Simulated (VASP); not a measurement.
# Ba2CuTeO6 in VASP: density of states with PBE

Aim: the density of states of Ba2CuTeO6 with PBE.

All numbers are computed with VASP 6.6.1; they aren't measurements. Logs are shortened: lines on timing, memory, paths and dates and some standing lists are left out, and cuts for length are marked.

## Step 1: The structure

The cell holds a slab with vacuum, 10 atoms: a = 5.709 Å, b = 5.950 Å, c = 15.451 Å, α = 90.00°, β = 90.00°, γ = 62.99°.

The cell was built by a generator and needn't be a form met in nature.

## Step 2: Density of states, PBE

Contents of POSCAR:

```
Ba2CuTeO6
1.0
   -5.7088650000      0.0000000000      0.0000000000
   -2.7024530000      5.3007430000      0.0000000000
    0.0000000000      0.0000000000    -15.4505670000
Cu O Te Ba
1 6 1 2
Direct
    0.2492650000      0.3508750000      0.7419270000
    0.7823960000      0.8054530000      0.9633980000
    0.9416080000      0.4931880000      0.8078620000
    0.4560270000      0.4970110000      0.8162790000
    0.3100840000      0.8155810000      0.9650860000
    0.7395140000      0.3704110000      0.9517530000
    0.4646740000      0.9510810000      0.8174900000
    0.6108390000      0.6275550000      0.8832310000
    0.2863210000      0.2846760000      0.9561700000
    0.9455260000      0.9916010000      0.8108460000
```

Contents of INCAR.step1:

```
PREC = Accurate ; ENCUT = 520
EDIFF = 1E-7 ; ISMEAR = 0
SIGMA = 0.0358 ; LREAL = F
LASPH = T ; NELM = 100
ALGO = Fast ; ISIF = 2
LWAVE = F ; LCHARG = T
LMAXMIX = 4 ; GGA = PE
NBANDS = 48
```

Contents of KPOINTS.step1:

```
Automatic mesh
0
Gamma
  4 4 1
  0 0.5 0
```

Contents of INCAR.step2:

```
PREC = Accurate ; ENCUT = 520
EDIFF = 1E-7 ; ISMEAR = 0
SIGMA = 0.0358 ; LREAL = F
LASPH = T ; NELM = 100
ALGO = Fast ; ISIF = 2
LWAVE = F ; LCHARG = F
LMAXMIX = 4 ; GGA = PE
LORBIT = 11 ; NBANDS = 48
NEDOS = 1001 ; ICHARG = 11
```

Contents of KPOINTS.step2:

```
regular mesh
0
Gamma
  6 6 1
```

Potentials or basis: VASP PAW PBE potentials, release 64 (Cu, O, Te, Ba_sv).

Command:

```bash
$ cat potpaw_PBE.64/Cu/POTCAR potpaw_PBE.64/O/POTCAR potpaw_PBE.64/Te/POTCAR potpaw_PBE.64/Ba_sv/POTCAR > POTCAR
$ cp INCAR.step1 INCAR
$ cp KPOINTS.step1 KPOINTS
$ mpirun -np 1 vasp_std > vasp.out
$ cp INCAR.step2 INCAR
$ cp KPOINTS.step2 KPOINTS
$ mpirun -np 1 vasp_std > vasp.out
```

OUTCAR:

```text
PREC = Accurate
   ENCUT = 520
   EDIFF = 1E-7
   ISMEAR = 0
   LREAL = F
   LASPH = T
   NELM = 100
   ISIF = 2
   GGA = PE
   LORBIT = 11
   ICHARG = 11

 ion  position               nearest neighbor table
   1  0.249  0.351  0.742-   3 1.87   4 2.10   9 3.33  10 3.48  10 3.56  10 3.71
   2  0.782  0.805  0.963-   8 2.13  10 2.93   9 2.97   9 3.13
   3  0.942  0.493  0.808-   1 1.87   8 2.05   9 2.91  10 2.97  10 2.98
   4  0.456  0.497  0.816-   8 1.75   1 2.10   9 2.88  10 3.04  10 3.06
   5  0.310  0.816  0.965-   8 2.01   9 2.74  10 3.02   9 3.23
   6  0.740  0.370  0.952-   8 1.73   9 2.86   9 2.93  10 2.97
   7  0.465  0.951  0.817-   8 1.99   9 2.78  10 2.86  10 2.86
   8  0.611  0.628  0.883-   6 1.73   4 1.75   7 1.99   5 2.01   3 2.05   2 2.13   9 3.51  10 3.56
                            10 3.59   9 3.63  10 3.65   9 3.66
   9  0.286  0.285  0.956-   5 2.74   7 2.78   6 2.86   4 2.88   3 2.91   6 2.93   2 2.97   2 3.13
                             5 3.23   1 3.33   8 3.51   8 3.63   8 3.66  10 3.87  10 4.04  10 4.37
  10  0.946  0.992  0.811-   7 2.86   7 2.86   2 2.93   6 2.97   3 2.97   3 2.98   5 3.02   4 3.04
                             4 3.06   1 3.48   8 3.56   1 3.56   8 3.59   8 3.65   1 3.71   9 3.87

  LATTYP: Found a simple monoclinic cell.
 ALAT       =     5.7088650000
 B/A-ratio  =     2.7064165994
 C/A-ratio  =     1.0422185062
 COS(beta)  =    -0.4542025791

  Lattice vectors:

 A1 = (  -5.7088650000,   0.0000000000,   0.0000000000)
 A2 = (   0.0000000000,   0.0000000000, -15.4505670000)
 A3 = (   2.7024530000,  -5.3007430000,   0.0000000000)

Analysis of symmetry for initial positions (statically):
=====================================================================
 Subroutine PRICEL returns:
 Original cell was already a primitive cell.

 Routine SETGRP: Setting up the symmetry group for a
 simple monoclinic supercell.

 Subroutine GETGRP returns: Found  1 space group operations
 (whereof  1 operations were pure point group operations)
 out of a pool of  4 trial point group operations.

The static configuration has the point symmetry C_1 .

Analysis of symmetry for dynamics (positions and initial velocities):
=====================================================================
 Subroutine PRICEL returns:
 Original cell was already a primitive cell.

 Routine SETGRP: Setting up the symmetry group for a
 simple monoclinic supercell.

 Subroutine GETGRP returns: Found  1 space group operations
[... 136 lines left out ...]
  Fermi-wavevector in a.u.,A,eV,Ry     =   0.881533  1.665857 10.573104  0.777101
  Thomas-Fermi vector in A             =   2.002043
   LORBIT       =     11    0 simple, 1 ext, 2 COOP (PROOUT), +10 PAW based schemes
   GGA     = PE    functional components
   LHFCALC =     F    Hartree Fock is set to
   AEXX    =    0.0000 exact exchange contribution
   IVDW    =     0    specifies the selected vdW correction
   LEPSILON=     F    determine dielectric tensor
   LRPA    =     F    only Hartree local field effects (RPA)
 non-spin polarized calculation
 RMM-DIIS sequential band-by-band and
 Gauss-broadening in eV      SIGMA  =   0.04
  energy-cutoff  :      520.00
  volume of cell :      467.55
 maximum number of plane-waves:     12619

 number of electron      72.9999987 magnetization

 Free energy of the ion-electron system (eV)
  ---------------------------------------------------
  ext. energy  EPLUGINS =         0.00000000
  ---------------------------------------------------
  free energy    TOTEN  =       -52.71608221 eV

  energy without entropy =      -52.71530548  energy(sigma->0) =      -52.71569384

 E-fermi :  -2.1067     XC(G=0):  -4.1742

 val. band max:       -2.1495619511   @ k =   0.0000   0.0000   0.0000
 cond. band min:      -2.0500695848   @ k =   0.1667   0.5000   0.0000
 fundamental gap:      0.0994923664
 Fermi energy:        -2.1067241814

 k-point     1 :       0.0000    0.0000    0.0000
  band No.  band energies     occupation
      1     -28.4694      2.00000
      2     -27.7883      2.00000
      3     -22.0798      2.00000
      4     -19.7977      2.00000
      5     -19.4115      2.00000
      6     -19.1172      2.00000
[... 1009 lines left out ...]
     47       4.2420      0.00000
     48       4.3343      0.00000

------------------------ aborting loop because EDIFF is reached ----------------------------------------

  FORCE on cell =-STRESS in cart. coord.  units (eV):
  Direction    XX          YY          ZZ          XY          YZ          ZX
  --------------------------------------------------------------------------------------
  -------------------------------------------------------------------------------------
  Total        9.1114682     11.6966694      9.4893676     -2.2601756      3.7324055      3.9645934
  in kB       31.2225238     40.0813049     32.5174822     -7.7450070     12.7899385     13.5855833
  external PRESSURE =      34.6071036 kB  Pullay stress =       0.0000000 kB

 VOLUME and BASIS-vectors are now :
 -----------------------------------------------------------------------------
  energy-cutoff  :      520.00
  volume of cell :      467.55
      direct lattice vectors                 reciprocal lattice vectors
    -5.708865000  0.000000000  0.000000000    -0.175166167 -0.089304147  0.000000000
    -2.702453000  5.300743000  0.000000000     0.000000000  0.188652798  0.000000000
     0.000000000  0.000000000-15.450567000     0.000000000  0.000000000 -0.064722544

 POSITION                                       TOTAL-FORCE (eV/Angst)
 -----------------------------------------------------------------------------------
     -2.37124      1.85990    -11.46319        -0.477919     -0.242412     -0.863458
     -6.64329      4.26950    -14.88505         0.671653     -0.416782      1.252319
     -6.70833      2.61426    -12.48193         0.369396     -0.035357     -0.077409
     -3.94655      2.63453    -12.61197         4.492916     -2.441710      4.071739
     -3.97430      4.32319    -14.91113         0.071001     -0.282045      0.785822
     -5.22280      1.96345    -14.70512        -0.464582     -5.792273     -3.114609
     -5.22301      5.04144    -12.63068        -0.069050      0.805094      0.963444
     -5.18314      3.32651    -13.64642        -4.853182      8.622724     -1.305220
     -2.40389      1.50899    -14.77337        -0.023805      0.096260     -0.858013
     -8.07764      5.25622    -12.52803         0.283573     -0.313499     -0.854615
 -----------------------------------------------------------------------------------
    total drift:                               -0.031245      0.081491      0.100520

  FREE ENERGIE OF THE ION-ELECTRON SYSTEM (eV)
  ---------------------------------------------------
  free  energy   TOTEN  =       -52.7160822081 eV

  energy  without entropy=      -52.7153054774  energy(sigma->0) =      -52.71569384

 total charge

# of ion       s       p       d       tot
------------------------------------------
    1        0.281   0.215   9.388   9.884
    2        1.590   3.206   0.000   4.797
    3        1.560   3.439   0.000   5.000
    4        1.572   3.546   0.000   5.118
    5        1.587   3.254   0.000   4.842
    6        1.587   3.535   0.000   5.122
    7        1.572   3.422   0.000   4.994
    8        1.224   1.675   0.569   3.467
    9        1.998   5.625   0.240   7.863
   10        2.000   5.613   0.241   7.854
--------------------------------------------------
tot         14.971  33.532  10.437  58.939
```

OUTCAR.step1:

```text
PREC = Accurate
   ENCUT = 520
   EDIFF = 1E-7
   ISMEAR = 0
   LREAL = F
[... 649 lines left out ...]
     -5.22301      5.04144    -12.63068        -0.114624      0.868180      0.952637
     -5.18314      3.32651    -13.64642        -4.769038      8.925097     -1.640841
     -2.40389      1.50899    -14.77337        -0.012988      0.039704     -0.952591
     -8.07764      5.25622    -12.52803         0.266930     -0.399998     -0.989025
 -----------------------------------------------------------------------------------
    total drift:                               -0.000468     -0.000383     -0.000215

  FREE ENERGIE OF THE ION-ELECTRON SYSTEM (eV)
  ---------------------------------------------------
  free  energy   TOTEN  =       -52.6935282201 eV

  energy  without entropy=      -52.6795647633  energy(sigma->0) =      -52.68654649
```

OSZICAR.step1:

```text
N       E                     dE             d eps       ncg     rms          rms(c)
DAV:   1     0.801914583114E+03    0.80191E+03   -0.28784E+04   768   0.125E+03
DAV:   2     0.810668487471E+02   -0.72085E+03   -0.66428E+03   992   0.317E+02
DAV:   3    -0.613696447294E+02   -0.14244E+03   -0.14053E+03  1056   0.154E+02
DAV:   4    -0.699868323676E+02   -0.86172E+01   -0.85360E+01  1224   0.461E+01
[... 41 lines left out ...]
RMM:  46    -0.526935278266E+02   -0.13448E-06   -0.15472E-06   478   0.182E-03    0.151E-03
RMM:  47    -0.526935279569E+02   -0.13030E-06   -0.14623E-06   492   0.169E-03    0.153E-03
RMM:  48    -0.526935280535E+02   -0.96610E-07   -0.11277E-06   446   0.156E-03    0.158E-03
RMM:  49    -0.526935281470E+02   -0.93436E-07   -0.10707E-06   442   0.147E-03    0.162E-03
RMM:  50    -0.526935282201E+02   -0.73126E-07   -0.83671E-07   422   0.136E-03
   1 F= -.52693528E+02 E0= -.52686546E+02  d E =-.139635E-01
```

Wall time 22 min (1 thread of Intel Xeon 6975P-C (Granite Rapids), shared host); peak memory 0.77 GiB.

Results:

* Valence electrons inside the program's atomic spheres: Cu 9.88; O 4.80, 5.00, 5.12, 4.84, 4.99; Te 3.47; Ba 7.86, 7.85

States per cell in windows of 1 eV (zero at the Fermi level; states under -8 eV left out):
```
from (eV)  total  Cu1_d  O2_p  O5_p  O7_p  O3_p  O6_p
     -8.0   0.00   0.00  0.00  0.00  0.00  0.00  0.00
     -7.0   0.00   0.00  0.00  0.00  0.00  0.00  0.00
     -6.0   4.00   0.16  0.12  0.18  0.14  0.51  0.13
     -5.0   2.00   0.03  0.02  0.03  0.27  0.04  0.41
     -4.0   3.53   0.29  0.05  0.05  0.16  0.44  0.20
     -3.0   7.64   0.99  0.22  0.37  0.70  1.17  0.79
     -2.0  10.57   1.46  1.03  1.19  1.25  0.34  1.27
     -1.0  15.23   6.40  1.71  1.39  0.80  0.80  0.59
      0.0   1.03   0.05  0.36  0.29  0.00  0.03  0.01
      1.0   2.00   0.05  0.05  0.03  0.06  0.07  0.03
      2.0   0.00   0.00  0.00  0.00  0.00  0.00  0.00
      3.0   2.11   0.01  0.11  0.06  0.09  0.09  0.06
      4.0   4.73   0.08  0.08  0.05  0.12  0.08  0.06
      5.0   7.65   0.03  0.07  0.07  0.10  0.08  0.07
      6.0   5.51   0.02  0.04  0.04  0.05  0.05  0.04
      7.0   0.00   0.00  0.00  0.00  0.00  0.00  0.00
```

Caveat: an odd number of electrons without spin polarisation forces a metal; a magnetic or distorted state may lie lower; the run has no spin polarisation; semilocal functionals often make such compounds metallic where correlation or magnetic order opens a gap, which also shifts bond lengths. Spin-orbit coupling is left out, which matters for the levels of Ba, Te.
